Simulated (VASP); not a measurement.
# TiCl2 (Fm-3m) in VASP: notebook, part 2 of 2

VASP 6.6.1. Earlier steps stand in the parts before.

### Step 4. Single point, r2SCAN, collinear spin

POSCAR

```
TiCl2
1.0
    0.0000000000      3.1345682126      3.1345682126
    3.1345682126      0.0000000000      3.1345682126
    3.1345682126      3.1345682126      0.0000000000
Ti Cl
1 2
Direct
    0.0000000000      0.0000000000      0.0000000000
    0.2500000000      0.2500000000      0.2500000000
    0.7500000000      0.7500000000      0.7500000000
```

INCAR.step1

```
PREC     = Accurate       # precision mode
ENCUT    = 520            # plane-wave cutoff, eV
ISMEAR   = 0              # smearing method
SIGMA    = 0.02           # smearing width, eV
LREAL    = False          # projectors in reciprocal space
LASPH    = True           # aspherical terms in the spheres
NELM     = 150            # most SCF steps
ISPIN    = 2              # spin polarisation
MAGMOM   = 0.5 0 0        # initial moments
LMAXMIX  = 4              # l up to which the mixer works
NBANDS   = 24             # bands
GGA      = PE             # functional
ALGO     = Normal         # electronic algorithm
EDIFF    = 1E-4           # SCF threshold, eV
LWAVE    = True           # write WAVECAR
LCHARG   = False          # write CHGCAR
```

INCAR.step2

```
PREC     = Accurate       # precision mode
ENCUT    = 520            # plane-wave cutoff, eV
EDIFF    = 1E-7           # SCF threshold, eV
ISMEAR   = 0              # smearing method
SIGMA    = 0.02           # smearing width, eV
LREAL    = False          # projectors in reciprocal space
LASPH    = True           # aspherical terms in the spheres
NELM     = 150            # most SCF steps
ALGO     = Normal         # electronic algorithm
ISIF     = 2              # what is computed and relaxed
LWAVE    = False          # write WAVECAR
LCHARG   = False          # write CHGCAR
ISPIN    = 2              # spin polarisation
MAGMOM   = 0.5 0 0        # initial moments
LORBIT   = 11             # projections on sites
LMAXMIX  = 4              # l up to which the mixer works
METAGGA  = R2SCAN         # meta-GGA
LMIXTAU  = True         
NBANDS   = 24             # bands
ISTART   = 1
```

KPOINTS

```
regular mesh
0
Gamma
  8 8 8
```

Started as:

```
cat potpaw_PBE.64/Ti_sv/POTCAR potpaw_PBE.64/Cl/POTCAR > POTCAR
cp INCAR.step1 INCAR
mpirun -np 1 vasp_std > vasp.out
cp INCAR.step2 INCAR
mpirun -np 1 vasp_std > vasp.out
```

Run time: 2.8 min. Hardware: 1 thread of Intel Xeon 6975P-C (Granite Rapids), shared host; peak memory 0.29 GiB.

Results (log left out):

| Item | Value |
| --- | --- |
| Free energy | -29.8797 eV |
| Pressure | 0.0 GPa |
| Band gap on the k mesh | 1.86 eV (least direct gap 1.88 eV) |
| Net moment | 2.00 μB per cell |
| Site moments | Ti +1.68; Cl -0.03 μB |
| Valence electrons inside the program's atomic spheres | Ti 10.05; Cl 5.21 |

Levels at points of the mesh, in eV from the valence-band top:
Spin up:
| k point | band 11 | band 12 | band 13 | band 14 | band 15 | band 16 | band 17 | band 18 |
| --- | --- | --- | --- | --- | --- | --- | --- | --- |
| (0.00, 0.00, 0.00) | -3.28 | -3.28 | -0.45 | -0.45 | 3.03 | 3.03 | 3.03 | 3.11 |
| (0.50, 0.00, 0.00) | -4.69 | -4.69 | -0.09 | -0.09 | 1.86 | 2.63 | 2.63 | 6.10 |
| (0.50, 0.50, 0.00) | -3.30 | -2.45 | -0.39 | -0.03 | 1.86 | 2.28 | 2.28 | 4.48 |
Spin down:
```csv
k point,band 9,band 10,band 11,band 12,band 13,band 14,band 15,band 16
"(0.00, 0.00, 0.00)",-5.92,-3.28,-3.28,-3.28,2.60,2.60,3.93,3.94
"(0.50, 0.00, 0.00)",-5.10,-4.90,-4.66,-4.66,2.73,2.73,2.81,4.01
"(0.50, 0.50, 0.00)",-6.09,-3.23,-3.23,-2.47,2.12,2.79,3.14,3.14
```

Caveat: the PAW data sets were made with another functional, which shifts forces and pressure a little. A k mesh can miss the band edges.

### Step 5. Single point, r2SCAN, collinear spin

POSCAR is that of step 4.

INCAR.step1

```
SYSTEM = TiCl2
  ALGO = Normal
  EDIFF = 1E-4
  ENCUT = 520
  GGA = PE
  ISMEAR = 0
  ISPIN = 2
  LASPH = .TRUE.
  LCHARG = .FALSE.
  LMAXMIX = 4
  LREAL = .FALSE.
  LWAVE = .TRUE.
  MAGMOM = 1 0 0
  NBANDS = 24
  NELM = 150
  PREC = Accurate
  SIGMA = 0.02
```

INCAR.step2

```
SYSTEM = TiCl2
  ALGO = Normal
  EDIFF = 1E-6
  ENCUT = 520
  ISIF = 2
  ISMEAR = 0
  ISPIN = 2
  ISTART = 1
  LASPH = .TRUE.
  LCHARG = .FALSE.
  LMAXMIX = 4
  LMIXTAU = .TRUE.
  LORBIT = 11
  LREAL = .FALSE.
  LWAVE = .FALSE.
  MAGMOM = 1 0 0
  METAGGA = R2SCAN
  NBANDS = 24
  NELM = 150
  PREC = Accurate
  SIGMA = 0.02
```

KPOINTS

```
k-points
0
G
  8 8 8
  0 0 0
```

Potentials or basis: VASP PAW PBE potentials, release 64 (Ti_sv, Cl).

Started as:

```
cat potpaw_PBE.64/Ti_sv/POTCAR potpaw_PBE.64/Cl/POTCAR > POTCAR
cp INCAR.step1 INCAR
mpirun -np 1 vasp_std > vasp.out
cp INCAR.step2 INCAR
mpirun -np 1 vasp_std > vasp.out
```

OUTCAR:

```text
SYSTEM = TiCl2
   EDIFF = 1E-6
   ENCUT = 520
   ISIF = 2
   ISMEAR = 0
   ISPIN = 2
   ISTART = 1
   LASPH = .TRUE.
   LORBIT = 11
   LREAL = .FALSE.
   METAGGA = R2SCAN
   NELM = 150
   PREC = Accurate

 ion  position               nearest neighbor table
   1  0.000  0.000  0.000-   2 2.71   3 2.71   3 2.71   3 2.71   3 2.71   2 2.71   2 2.71   2 2.71

   2  0.250  0.250  0.250-   1 2.71   1 2.71   1 2.71   1 2.71
   3  0.750  0.750  0.750-   1 2.71   1 2.71   1 2.71   1 2.71

  LATTYP: Found a face centered cubic cell.
 ALAT       =     6.2691364252

  Lattice vectors:

 A1 = (   0.0000000000,   3.1345682126,   3.1345682126)
 A2 = (   3.1345682126,   0.0000000000,   3.1345682126)
 A3 = (   3.1345682126,   3.1345682126,   0.0000000000)

Analysis of symmetry for initial positions (statically):
=====================================================================
 Subroutine PRICEL returns:
 Original cell was already a primitive cell.

 Routine SETGRP: Setting up the symmetry group for a
 face centered cubic supercell.

[... 847 lines left out ...]
      2     -27.5809      1.00000
      3     -27.5809      1.00000
      4     -27.5806      1.00000
      5     -12.5958      1.00000
      6     -10.6159      1.00000
[... 637 lines left out ...]
     23      16.6481      0.00000
     24      16.7272      0.00000

 [... further k-points ...]
[... 5 lines left out ...]
  --------------------------------------------------------------------------------------
  -------------------------------------------------------------------------------------
  Total       -0.0001184     -0.0001184     -0.0001184      0.0000000     -0.0000000      0.0000000
  in kB       -0.0030790     -0.0030790     -0.0030790      0.0000000     -0.0000000      0.0000000
  external PRESSURE =      -0.0030790 kB  Pullay stress =       0.0000000 kB

 VOLUME and BASIS-vectors are now :
 -----------------------------------------------------------------------------
  energy-cutoff  :      520.00
  volume of cell :       61.60
      direct lattice vectors                 reciprocal lattice vectors
     0.000000000  3.134568213  3.134568213    -0.159511603  0.159511603  0.159511603
     3.134568213  0.000000000  3.134568213     0.159511603 -0.159511603  0.159511603
     3.134568213  3.134568213  0.000000000     0.159511603  0.159511603 -0.159511603

 POSITION                                       TOTAL-FORCE (eV/Angst)
 -----------------------------------------------------------------------------------
      0.00000      0.00000      0.00000         0.000000      0.000000      0.000000
      1.56728      1.56728      1.56728        -0.000000     -0.000000     -0.000000
      4.70185      4.70185      4.70185         0.000000      0.000000      0.000000
 -----------------------------------------------------------------------------------
    total drift:                               -0.000000      0.000000      0.000000

  FREE ENERGIE OF THE ION-ELECTRON SYSTEM (eV)
  ---------------------------------------------------
  free  energy   TOTEN  =       -29.8797074260 eV

  energy  without entropy=      -29.8797074260  energy(sigma->0) =      -29.87970743

 total charge

# of ion       s       p       d       tot
------------------------------------------
    1        2.081   6.021   1.949  10.050
    2        1.607   3.599   0.000   5.206
    3        1.607   3.599   0.000   5.206
--------------------------------------------------
tot          5.294  13.218   1.949  20.461

 magnetization (x)

# of ion       s       p       d       tot
------------------------------------------
    1        0.020   0.011   1.645   1.676
    2       -0.001  -0.026   0.000  -0.027
    3       -0.001  -0.026   0.000  -0.027
--------------------------------------------------
tot          0.018  -0.041   1.645   1.622
```

Run time: 2.1 min. Hardware: 1 thread of Intel Xeon 6975P-C (Granite Rapids), shared host; peak memory 0.29 GiB.

Results:

```yaml
Free_energy: -29.8797 eV
Pressure: 0.0 GPa
Band_gap_on_the_k_mesh: 1.86 eV (least direct gap 1.88 eV)
Net_moment: 2.00 μB per cell
Site_moments: Ti +1.68; Cl -0.03 μB
Valence_electrons_inside_the_program's_atomic_spheres: Ti 10.05; Cl 5.21
```

Caveat: the PAW data sets were made with another functional, which shifts forces and pressure a little. A k mesh can miss the band edges.
